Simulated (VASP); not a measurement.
**A VASP 6.6.1 single-point calculation on Cs$_{2}$O**

INCAR

```
PREC = Accurate
IBRION = -1
NELM = 60
GGA = PE
SIGMA = 0.02
NSW = 0
ENCUT = 520
NBANDS = 19
LWAVE = .FALSE.
ISMEAR = -1
LREAL = .FALSE.
LASPH = .TRUE.
LCHARG = .FALSE.
EDIFF = 1E-7
ISIF = 2
```

KPOINTS

```
KPOINTS created by Atomic Simulation Environment
0
Monkhorst-Pack
6 6 6
0 0 0
```

POSCAR

```
O  Cs
 1.0000000000000000
     0.2793815013000000    3.7671323016999998    3.7671323016999998
     3.7671323016999998    0.2793815013000000    3.7671323016999998
     3.7671323016999998    3.7671323016999998    0.2793815013000000
 O   Cs
   1   2
Cartesian
 -0.0000000000000000 -0.0000000000000000  0.0000000000000000
  1.9663107774016977  1.9663107774016977  1.9663107774016972
  5.8473353272983033  5.8473353272983033  5.8473353272983033
```

The recommended PBE PAW datasets give the neutral cell 24 valence electrons.

Command

```
mpirun -np 1 vasp_std
```

Task: Predict the outcome of this run.

Result: It converged. Results: gap between bands v and c on the k mesh 1.74 eV; least direct gap on the k mesh 1.97 eV; pressure 0.6 GPa. Band v is the last that the valence electrons fill when counted band by band, and c is the next.

OSZICAR

```
N       E                     dE             d eps       ncg     rms          rms(c)
DAV:   1     0.151792508624E+03    0.15179E+03   -0.10219E+04  1064   0.108E+03
DAV:   2    -0.323212629208E+01   -0.15502E+03   -0.15025E+03  1415   0.200E+02
DAV:   3    -0.143556238622E+02   -0.11123E+02   -0.11094E+02  1222   0.614E+01
DAV:   4    -0.144500803859E+02   -0.94457E-01   -0.94415E-01  1411   0.622E+00
DAV:   5    -0.144505623645E+02   -0.48198E-03   -0.48194E-03  1244   0.432E-01    0.107E+01
DAV:   6    -0.976960664062E+01    0.46810E+01   -0.31564E+01  1185   0.290E+01    0.626E+00
DAV:   7    -0.947276325555E+01    0.29684E+00   -0.36709E+00  1193   0.898E+00    0.212E+00
DAV:   8    -0.933888627523E+01    0.13388E+00   -0.11197E+00  1176   0.531E+00    0.928E-01
DAV:   9    -0.930441284607E+01    0.34473E-01   -0.30153E-01  1245   0.182E+00    0.383E-01
DAV:  10    -0.931151341040E+01   -0.71006E-02   -0.92688E-02  1175   0.104E+00    0.416E-01
DAV:  11    -0.930757925404E+01    0.39342E-02   -0.30114E-02  1218   0.520E-01    0.554E-02
DAV:  12    -0.930792132673E+01   -0.34207E-03   -0.22556E-03  1175   0.191E-01    0.648E-02
DAV:  13    -0.930775808616E+01    0.16324E-03   -0.11512E-03  1202   0.102E-01    0.816E-03
DAV:  14    -0.930776269687E+01   -0.46107E-05   -0.40892E-05  1157   0.335E-02    0.484E-03
DAV:  15    -0.930776349827E+01   -0.80140E-06   -0.56372E-06  1227   0.108E-02    0.274E-03
DAV:  16    -0.930776367335E+01   -0.17508E-06   -0.35553E-06  1352   0.573E-03    0.209E-03
DAV:  17    -0.930776376184E+01   -0.88490E-07   -0.12796E-06  1120   0.369E-03    0.772E-04
DAV:  18    -0.930776372227E+01    0.39566E-07   -0.14177E-07   874   0.134E-03
   1 F= -.93077637E+01 E0= -.93077637E+01  d E =-.110506E-10
```

Standard output (part)

```
POSCAR found type information on POSCAR O Cs
 POSCAR found :  2 types and       3 ions
 LDA part: xc-table for (Slater+PW92), standard interpolation
 POSCAR, INCAR and KPOINTS ok, starting setup
 WAVECAR not read
 entering main loop
```

The shifted mesh misses Γ, so a band edge there is missed.

On sound settings PBE gives a gap of 1.58 eV on its mesh and a pressure of 0.6 GPa for the intended cell.

The VASP run behind this (3 atoms in its input) took 65 s (wall time) on one MPI rank of Intel Xeon Platinum 8488C. The host was shared with other jobs, which can slow a run.
